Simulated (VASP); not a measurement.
Method: PBEsol GGA, VASP's PBE PAW potentials (set 64) (plane waves; VASP 6.6.1).

Gaps are without spin-orbit coupling.

### Question
Order these relaxed crystals by band gap, smallest first: BAs, F-43m (216); ZrO2, P2_1/c (14); MgTe, P6_3/mmc (194); MgS, Fm-3m (225).

### Answer
MgTe, P6_3/mmc (194) (0.82 eV), BAs, F-43m (216) (1.08 eV), MgS, Fm-3m (225) (2.73 eV), ZrO2, P2_1/c (14) (3.58 eV)
